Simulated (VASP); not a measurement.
OSZICAR of a VASP run on Mg$_{3}$Sb$_{2}$ (a-la2o3):

### OSZICAR
```
       N       E                     dE             d eps       ncg     rms          rms(c)
DAV:   1     0.543467380026E+02    0.54347E+02   -0.52345E+03   288   0.101E+03
DAV:   2    -0.329465932248E+01   -0.57641E+02   -0.54006E+02   352   0.137E+02
DAV:   3    -0.727491003449E+01   -0.39803E+01   -0.37140E+01   380   0.370E+01
DAV:   4    -0.734949694484E+01   -0.74587E-01   -0.74528E-01   332   0.549E+00
DAV:   5    -0.735062926300E+01   -0.11323E-02   -0.11322E-02   364   0.840E-01    0.430E+00
DAV:   6    -0.683271232339E+01    0.51792E+00   -0.78812E-01   332   0.416E+00    0.264E+00
DAV:   7    -0.674369870221E+01    0.89014E-01   -0.51935E-01   348   0.354E+00    0.107E+00
DAV:   8    -0.674652857823E+01   -0.28299E-02   -0.25150E-02   300   0.104E+00    0.551E-02
DAV:   9    -0.674645524645E+01    0.73332E-04   -0.95054E-04   360   0.216E-01    0.296E-02
DAV:  10    -0.674650738580E+01   -0.52139E-04   -0.10194E-04   332   0.706E-02    0.128E-02
DAV:  11    -0.674652166367E+01   -0.14278E-04   -0.22601E-05   336   0.341E-02    0.109E-02
DAV:  12    -0.674652183701E+01   -0.17334E-06   -0.27127E-06   352   0.109E-02
   1 F= -.67465218E+01 E0= -.67460596E+01  d E =-.674652E+01
       N       E                     dE             d eps       ncg     rms          rms(c)
DAV:   1    -0.675433819873E+01   -0.78165E-02   -0.91460E-02   332   0.156E+00    0.242E-01
DAV:   2    -0.675106160961E+01    0.32766E-02   -0.62127E-03   324   0.460E-01    0.141E-01
DAV:   3    -0.675020971042E+01    0.85190E-03   -0.30391E-03   336   0.253E-01    0.362E-02
DAV:   4    -0.675017342664E+01    0.36284E-04   -0.86393E-05   324   0.659E-02    0.331E-02
DAV:   5    -0.675015159668E+01    0.21830E-04   -0.26338E-05   360   0.311E-02    0.528E-03
DAV:   6    -0.675015124496E+01    0.35172E-06   -0.44326E-06   304   0.116E-02
   2 F= -.67501512E+01 E0= -.67497575E+01  d E =-.362941E-02
       N       E                     dE             d eps       ncg     rms          rms(c)
DAV:   1    -0.675022223453E+01   -0.70638E-04   -0.95067E-04   340   0.159E-01    0.254E-02
DAV:   2    -0.675018675578E+01    0.35479E-04   -0.66275E-05   324   0.471E-02    0.148E-02
DAV:   3    -0.675017695434E+01    0.98014E-05   -0.32204E-05   340   0.260E-02    0.372E-03
DAV:   4    -0.675017632259E+01    0.63175E-06   -0.84151E-07   196   0.677E-03
   3 F= -.67501763E+01 E0= -.67497871E+01  d E =-.365449E-02
       N       E                     dE             d eps       ncg     rms          rms(c)
DAV:   1    -0.675104208236E+01   -0.86513E-03   -0.10743E-02   332   0.574E-01    0.538E-02
DAV:   2    -0.675089538817E+01    0.14669E-03   -0.34237E-04   328   0.123E-01    0.316E-02
DAV:   3    -0.675082301905E+01    0.72369E-04   -0.20069E-04   352   0.720E-02    0.530E-03
DAV:   4    -0.675082342350E+01   -0.40445E-06   -0.10827E-05   308   0.208E-02    0.356E-03
DAV:   5    -0.675082345872E+01   -0.35219E-07   -0.54585E-07   180   0.487E-03
   4 F= -.67508235E+01 E0= -.67505444E+01  d E =-.647136E-03
       N       E                     dE             d eps       ncg     rms          rms(c)
DAV:   1    -0.675125786612E+01   -0.43444E-03   -0.92611E-03   336   0.533E-01    0.500E-02
DAV:   2    -0.675112937820E+01    0.12849E-03   -0.29628E-04   328   0.114E-01    0.295E-02
DAV:   3    -0.675106471795E+01    0.64660E-04   -0.18340E-04   352   0.686E-02    0.493E-03
DAV:   4    -0.675106516081E+01   -0.44285E-06   -0.96209E-06   308   0.197E-02
   5 F= -.67510652E+01 E0= -.67508739E+01  d E =-.888838E-03
       N       E                     dE             d eps       ncg     rms          rms(c)
DAV:   1    -0.675107644256E+01   -0.11725E-04   -0.27408E-04   336   0.920E-02    0.863E-03
DAV:   2    -0.675107281069E+01    0.36319E-05   -0.86514E-06   320   0.195E-02    0.508E-03
DAV:   3    -0.675107107222E+01    0.17385E-05   -0.56375E-06   352   0.121E-02    0.906E-04
DAV:   4    -0.675107111289E+01   -0.40671E-07   -0.26711E-07   172   0.341E-03
   6 F= -.67510711E+01 E0= -.67508928E+01  d E =-.894790E-03
       N       E                     dE             d eps       ncg     rms          rms(c)
DAV:   1    -0.675125818237E+01   -0.18711E-03   -0.22112E-03   296   0.309E-01    0.995E-03
DAV:   2    -0.675126582660E+01   -0.76442E-05   -0.11303E-04   344   0.705E-02    0.435E-03
DAV:   3    -0.675126520615E+01    0.62045E-06   -0.41189E-06   336   0.145E-02
   7 F= -.67512652E+01 E0= -.67511050E+01  d E =-.194093E-03
       N       E                     dE             d eps       ncg     rms          rms(c)
DAV:   1    -0.675136311815E+01   -0.97292E-04   -0.19093E-03   296   0.287E-01    0.952E-03
DAV:   2    -0.675136964315E+01   -0.65250E-05   -0.94853E-05   344   0.648E-02    0.433E-03
DAV:   3    -0.675136921828E+01    0.42487E-06   -0.38076E-06   332   0.140E-02
   8 F= -.67513692E+01 E0= -.67512248E+01  d E =-.298105E-03
```

Q: Which electronic solver shows in the log?

A: It is blocked Davidson (ALGO = Normal, or the opening steps of other solvers). The INCAR had ALGO = Normal.

Q: Can the final energy be trusted as converged?

A: The run converged. It stopped with EDIFF = 1E-6, NELM = 100, NSW = 60 and EDIFFG = -0.02 after 8 ionic steps (optB86b-vdW, plane waves, VASP's PBE PAW potentials (set 64)).

The compound is Mg3Sb2 in the a-la2o3 structure. This run relaxes it. Symmetry was kept, so distortions that lower it aren't found. The start is the result of an earlier pass.
